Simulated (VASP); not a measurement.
# Cr2Se2O (Cmc2_1) in VASP: single point with r2SCAN

Aim: the single point of Cr2Se2O with r2SCAN.

Program: VASP 6.6.1. These are calculated values, not measurements. Logs are shortened: lines on timing, memory, paths and dates and some standing lists are left out, and cuts for length are marked.

## (1) The crystal as given

The structure is orthorhombic, space group Cmc2_1 (No. 36). Conventional cell: a = 10.105 Å, b = 6.255 Å, c = 5.523 Å, α = 90.00°, β = 90.00°, γ = 90.00°. O (site symmetry m) is surrounded by 2 Se at 1.85 Å. Se (site symmetry 1) has 1 O at 1.85 Å and 3 Cr at 1.96 Å as nearest neighbours. Cr (site symmetry 1) is surrounded by 3 Se at 1.96 Å.

The cell was built by a generator and needn't be a form met in nature.

## (2) Single point, r2SCAN

POSCAR

```
Cr2Se2O
1.0
    5.0525392100      3.1276046200      0.0000000000
    5.0525392100     -3.1276046200      0.0000000000
    0.0000000000      0.0000000000     -5.5233231100
O Se Cr
2 4 4
Direct
    0.2127000000      0.7873000000      0.7700000000
    0.7873000000      0.2127000000      0.2700000000
    0.3279000000      0.0257000000      0.7185000000
    0.6721000000      0.9743000000      0.2185000000
    0.9743000000      0.6721000000      0.7185000000
    0.0257000000      0.3279000000      0.2185000000
    0.3419000000      0.0961000000      0.3733000000
    0.6581000000      0.9039000000      0.8733000000
    0.9039000000      0.6581000000      0.3733000000
    0.0961000000      0.3419000000      0.8733000000
```

INCAR.step1

```
PREC = Accurate ; ENCUT = 520
ISMEAR = 0 ; SIGMA = 0.0115
LREAL = False ; LASPH = True
NELM = 100 ; NBANDS = 53
GGA = PE ; ALGO = Normal
EDIFF = 1E-4 ; LWAVE = True
LCHARG = False
```

INCAR.step2

```
PREC = Accurate ; ENCUT = 520
EDIFF = 1E-7 ; ISMEAR = 0
SIGMA = 0.0115 ; LREAL = False
LASPH = True ; NELM = 100
ALGO = Normal ; ISIF = 2
LWAVE = False ; LCHARG = False
METAGGA = R2SCAN ; LMIXTAU = True
NBANDS = 53 ; ISTART = 1
```

KPOINTS

```
regular mesh
0
Gamma
  5 5 5
```

Potentials or basis: VASP PAW PBE potentials, release 64 (O, Se, Cr_pv).

Command:

```console
> cat potpaw_PBE.64/O/POTCAR potpaw_PBE.64/Se/POTCAR potpaw_PBE.64/Cr_pv/POTCAR > POTCAR
> cp INCAR.step1 INCAR
> mpirun -np 1 vasp_std > vasp.out
> cp INCAR.step2 INCAR
> mpirun -np 1 vasp_std > vasp.out
```

OUTCAR:

```text
PREC = Accurate
   ENCUT = 520
   EDIFF = 1E-7
   ISMEAR = 0
   LREAL = False
   LASPH = True
   NELM = 100
   ISIF = 2
   METAGGA = R2SCAN
   ISTART = 1

 ion  position               nearest neighbor table
   1  0.213  0.787  0.770-   3 1.85   5 1.85
   2  0.787  0.213  0.270-   4 1.85   6 1.85
   3  0.328  0.026  0.718-   1 1.85   8 1.96   7 1.96  10 1.96
   4  0.672  0.974  0.218-   2 1.85   7 1.96   8 1.96   9 1.96
   5  0.974  0.672  0.718-   1 1.85  10 1.96   9 1.96   8 1.96
   6  0.026  0.328  0.218-   2 1.85   9 1.96  10 1.96   7 1.96
   7  0.342  0.096  0.373-   4 1.96   3 1.96   6 1.96  10 3.16  10 3.16
   8  0.658  0.904  0.873-   3 1.96   4 1.96   5 1.96   9 3.16   9 3.16
   9  0.904  0.658  0.373-   6 1.96   5 1.96   4 1.96   8 3.16   8 3.16
  10  0.096  0.342  0.873-   5 1.96   6 1.96   3 1.96   7 3.16   7 3.16

  LATTYP: Found a base centered orthorhombic cell.
 ALAT       =     6.2552092400
 B/A-ratio  =     1.6154660911
 C/A-ratio  =     0.8829957397

  Lattice vectors:

 A1 = (  -5.0525392100,   3.1276046200,   0.0000000000)
 A2 = (   5.0525392100,   3.1276046200,   0.0000000000)
 A3 = (   0.0000000000,   0.0000000000,  -5.5233231100)

Analysis of symmetry for initial positions (statically):
=====================================================================
 Subroutine PRICEL returns:
 Original cell was already a primitive cell.

 Routine SETGRP: Setting up the symmetry group for a
 base centered orthorhombic supercell.

 Subroutine GETGRP returns: Found  4 space group operations
 (whereof  2 operations were pure point group operations)
 out of a pool of  8 trial point group operations.

The static configuration has the point symmetry C_1h.
 The point group associated with its full space group is C_2v.

Analysis of symmetry for dynamics (positions and initial velocities):
=====================================================================
 Subroutine PRICEL returns:
 Original cell was already a primitive cell.

 Routine SETGRP: Setting up the symmetry group for a
 base centered orthorhombic supercell.

 Subroutine GETGRP returns: Found  4 space group operations
 (whereof  2 operations were pure point group operations)
 out of a pool of  8 trial point group operations.

The dynamic configuration has the point symmetry C_1h.
 The point group associated with its full space group is C_2v.

 Subroutine INISYM returns: Found  4 space group operations
 (whereof  2 operations are pure point group operations),
 and found     1 'primitive' translations

----------------------------------------------------------------------------------------

                                     Primitive cell

  volume of cell :     174.5629

  direct lattice vectors                    reciprocal lattice vectors
     5.052539210  3.127604620  0.000000000     0.098960142  0.159866755  0.000000000
     5.052539210 -3.127604620  0.000000000     0.098960142 -0.159866755  0.000000000
     0.000000000  0.000000000 -5.523323110     0.000000000  0.000000000 -0.181050426

  length of vectors
     5.942227118  5.942227118  5.523323110     0.188017257  0.188017257  0.181050426

  position of ions in fractional coordinates (direct lattice)
     0.212700000  0.787300000  0.770000000
     0.787300000  0.212700000  0.270000000
     0.327900000  0.025700000  0.718500000
     0.672100000  0.974300000  0.218500000
     0.974300000  0.672100000  0.718500000
     0.025700000  0.327900000  0.218500000
     0.341900000  0.096100000  0.373300000
     0.658100000  0.903900000  0.873300000
     0.903900000  0.658100000  0.373300000
     0.096100000  0.341900000  0.873300000

  ion indices of the primitive-cell ions
   primitive index   ion index
                 1           1
                 2           2
                 3           3
                 4           4
                 5           5
                 6           6
                 7           7
                 8           8
                 9           9
                10          10

----------------------------------------------------------------------------------------

 KPOINTS: regular mesh

Automatic generation of k-mesh.
 Grid dimensions read from file:
 generate k-points for:    5    5    5

 Generating k-lattice:

  Cartesian coordinates                     Fractional coordinates (reciprocal lattice)
     0.019792028  0.031973351  0.000000000     0.200000000  0.000000000  0.000000000
     0.019792028 -0.031973351  0.000000000     0.000000000  0.200000000  0.000000000
     0.000000000  0.000000000 -0.036210085     0.000000000  0.000000000  0.200000000

  Length of vectors
     0.037603451  0.037603451  0.036210085

  Shift w.r.t. Gamma in fractional coordinates (k-lattice)
     0.000000000  0.000000000  0.000000000

 Subroutine IBZKPT returns following result:
 ===========================================

 Found     27 irreducible k-points:

 Following reciprocal coordinates:
            Coordinates               Weight
  0.000000  0.000000  0.000000      1.000000
  0.200000 -0.000000  0.000000      4.000000
  0.400000  0.000000  0.000000      4.000000
  0.200000  0.200000  0.000000      2.000000
  0.400000  0.200000  0.000000      4.000000
 -0.400000  0.200000  0.000000      4.000000
[... 16 lines left out ...]
  0.400000  0.200000  0.400000      8.000000
 -0.400000  0.200000  0.400000      8.000000
 [... further k-points ...]
   k-points           NKPTS =     27   k-points in BZ     NKDIM =     27   number of bands    NBANDS=     53
   number of dos      NEDOS =    301   number of ions     NIONS =     10
   total plane-waves  NPLWV =  96768
   dimension x,y,z NGX =    48 NGY =   48 NGZ =   42
   dimension x,y,z NGXF=    96 NGYF=   96 NGZF=   84
   ions per type =               2   4   4
   NGX,Y,Z   is equivalent  to a cutoff of  13.43, 13.43, 12.64 a.u.
   NGXF,Y,Z  is equivalent  to a cutoff of  26.86, 26.86, 25.28 a.u.
 SYSTEM =  unknown system
   PREC   = accura    normal or accurate (medium, high low for compatibility)
   ISTART =      1    job   : 0-new  1-cont  2-samecut
   ICHARG =      0    charge: 1-file 2-atom 10-const
   ISPIN  =      1    spin polarized calculation?
   LNONCOLLINEAR =      F non collinear calculations
   LSORBIT =      F    spin-orbit coupling
   LASPH  =      T    aspherical Exc in radial PAW
   ENCUT  =  520.0 eV  38.22 Ry    6.18 a.u.  11.05 11.05 10.27*2*pi/ulx,y,z
   NELM   =    100;   NELMIN=  2; NELMDL=  0     # of ELM steps
   EDIFF  = 0.1E-06   stopping-criterion for ELM
   LREAL  =      F    real-space projection
   EDIFFG = 0.1E-05   stopping-criterion for IOM
   NSW    =      0    number of steps for IOM
   IBRION =     -1    ionic relax: 0-MD 1-quasi-New 2-CG
   NFREE  =      0    steps in history (QN), initial steepest desc. (CG)
   ISIF   =      2    stress and relaxation
   ISYM   =      2    0-nonsym 1-usesym 2-fastsym
   POTIM  = 0.5000    time-step for ionic-motion
   TEBEG  =    0.0;   TEEND  =   0.0 temperature during run
   PSTRESS=    0.0 pullay stress
   NELECT =      84.0000    total number of electrons
   NUPDOWN=      -1.0000    fix difference up-down
   EMIN   =  10.00;   EMAX   =-10.00  energy-range for DOS
   EFERMI =   0.00;   METHOD = LEGACY
   ISMEAR =     0;   SIGMA  =   0.01  broadening in eV -4-tet -1-fermi 0-gaus
   EFERMI_NEDOS =   21; number of points for ismear=-14 and -15
   IALGO  =     38    algorithm
   IMIX   =      4    mixing-type and parameters
     AMIX     =   0.40;   BMIX     =  1.00
     AMIX_MAG =   1.60;   BMIX_MAG =  1.00
  volume/ion in A,a.u.               =      17.46       117.80
  Fermi-wavevector in a.u.,A,eV,Ry     =   1.282874  2.424280 22.391994  1.645765
  Thomas-Fermi vector in A             =   2.415160
   LORBIT       =      0    0 simple, 1 ext, 2 COOP (PROOUT), +10 PAW based schemes
   METAGGA = R2SCAN    functional components
   LHFCALC =     F    Hartree Fock is set to
   AEXX    =    0.0000 exact exchange contribution
   IVDW    =     0    specifies the selected vdW correction
   LEPSILON=     F    determine dielectric tensor
   LRPA    =     F    only Hartree local field effects (RPA)
 non-spin polarized calculation
 Gauss-broadening in eV      SIGMA  =   0.01
  energy-cutoff  :      520.00
  volume of cell :      174.56
 maximum number of plane-waves:      4726
 NGX is ok and might be reduce to    48
   NGX = 23   NGY = 23   NGZ = 21

 number of electron      83.9999994 magnetization

 Free energy of the ion-electron system (eV)
  ---------------------------------------------------
  ext. energy  EPLUGINS =         0.00000000
  ---------------------------------------------------
  free energy    TOTEN  =      -107.60065243 eV

  energy without entropy =     -107.59923513  energy(sigma->0) =     -107.59994378

 E-fermi :   5.0209     XC(G=0): -10.3755

 val. band max:        5.0159462725   @ k =  -0.4000   0.2000   0.4000
 cond. band min:       5.0214455163   @ k =  -0.2000   0.2000   0.4000
 fundamental gap:      0.0054992439
 Fermi energy:         5.0208515202

 k-point     1 :       0.0000    0.0000    0.0000
  band No.  band energies     occupation
      1     -39.6298      2.00000
      2     -39.6285      2.00000
      3     -39.6016      2.00000
      4     -39.5360      2.00000
      5     -39.5077      2.00000
      6     -39.4917      2.00000
[... 45 lines left out ...]
     52       7.8970      0.00000
     53       8.5205      0.00000

 k-point     2 :       0.2000   -0.0000    0.0000
  band No.  band energies     occupation
      1     -39.6299      2.00000
      2     -39.6094      2.00000
      3     -39.6003      2.00000
      4     -39.5414      2.00000
      5     -39.5220      2.00000
      6     -39.5032      2.00000
[... 45 lines left out ...]
     52       8.4317      0.00000
     53       8.6805      0.00000
[... 1174 lines left out ...]
     52       7.8724      0.00000
     53       8.2404      0.00000

 k-point    24 :      -0.4000    0.2000    0.4000
  band No.  band energies     occupation
      1     -39.6147      2.00000
      2     -39.6008      2.00000
      3     -39.5835      2.00000
      4     -39.5629      2.00000
      5     -39.5053      2.00000
      6     -39.4973      2.00000
[... 45 lines left out ...]
     52       8.0588      0.00000
     53       8.1479      0.00000

 [... further k-points ...]
[... 5 lines left out ...]
  --------------------------------------------------------------------------------------
  -------------------------------------------------------------------------------------
  Total       38.7947916     76.5212311     78.5376353      0.0000000      0.0000000      0.0000000
  in kB      356.0672430    702.3289118    720.8359187      0.0000000      0.0000000      0.0000000
  external PRESSURE =     593.0773579 kB  Pullay stress =       0.0000000 kB

 VOLUME and BASIS-vectors are now :
 -----------------------------------------------------------------------------
  energy-cutoff  :      520.00
  volume of cell :      174.56
      direct lattice vectors                 reciprocal lattice vectors
     5.052539210  3.127604620  0.000000000     0.098960142  0.159866755  0.000000000
     5.052539210 -3.127604620  0.000000000     0.098960142 -0.159866755  0.000000000
     0.000000000  0.000000000 -5.523323110     0.000000000  0.000000000 -0.181050426

 POSITION                                       TOTAL-FORCE (eV/Angst)
 -----------------------------------------------------------------------------------
      5.05254     -1.79712     -4.25296        -0.000000      0.821339     -0.710834
      5.05254      1.79712     -1.49130        -0.000000     -0.821339     -0.710834
      1.78658      0.94516     -3.96851        -6.985819      1.785575     -0.143598
      8.31850     -0.94516     -1.20685         6.985819     -1.785575     -0.143598
      8.31850      0.94516     -3.96851         6.985819      1.785575     -0.143598
      1.78658     -0.94516     -1.20685        -6.985819     -1.785575     -0.143598
      2.21301      0.76877     -2.06186        -0.604889      0.546133      0.499015
      7.89207     -0.76877     -4.82352         0.604889     -0.546133      0.499015
      7.89207      0.76877     -2.06186         0.604889      0.546133      0.499015
      2.21301     -0.76877     -4.82352        -0.604889     -0.546133      0.499015
 -----------------------------------------------------------------------------------
    total drift:                                0.000001      0.000000     -0.000061

  FREE ENERGIE OF THE ION-ELECTRON SYSTEM (eV)
  ---------------------------------------------------
  free  energy   TOTEN  =      -107.6006524344 eV

  energy  without entropy=     -107.5992351315  energy(sigma->0) =     -107.59994378
```

Run time: 8.5 min. Hardware: 1 thread of Intel Xeon 6975P-C (Granite Rapids), shared host; peak memory 0.46 GiB.

Results:

* Free energy: -107.6007 eV
* Pressure: 59.3 GPa
* Largest force: 7.212 eV/Å
* Band gap on the k mesh: none (metal or under the smearing width)

Forces on the atoms (eV/Å):
```
O    0.000  0.821 -0.711
O    0.000 -0.821 -0.711
Se  -6.986  1.786 -0.144
Se   6.986 -1.786 -0.144
Se   6.986  1.786 -0.144
Se  -6.986 -1.786 -0.144
Cr  -0.605  0.546  0.499
Cr   0.605 -0.546  0.499
Cr   0.605  0.546  0.499
Cr  -0.605 -0.546  0.499
```

Levels at points of the mesh, in eV from the Fermi level:
```tsv
k point	band 38	band 39	band 40	band 41	band 42	band 43	band 44	band 45	band 46	band 47
(0.00, 0.00, 0.00)	-1.15	-0.90	-0.61	-0.50	-0.01	0.08	0.24	0.66	0.86	1.03
```

Caveat: the pressure on the cell as given is tens of GPa; the PAW data sets were made with another functional, which shifts forces and pressure a little; the run has no spin polarisation; semilocal functionals often make such compounds metallic where correlation or magnetic order opens a gap, which also shifts bond lengths.
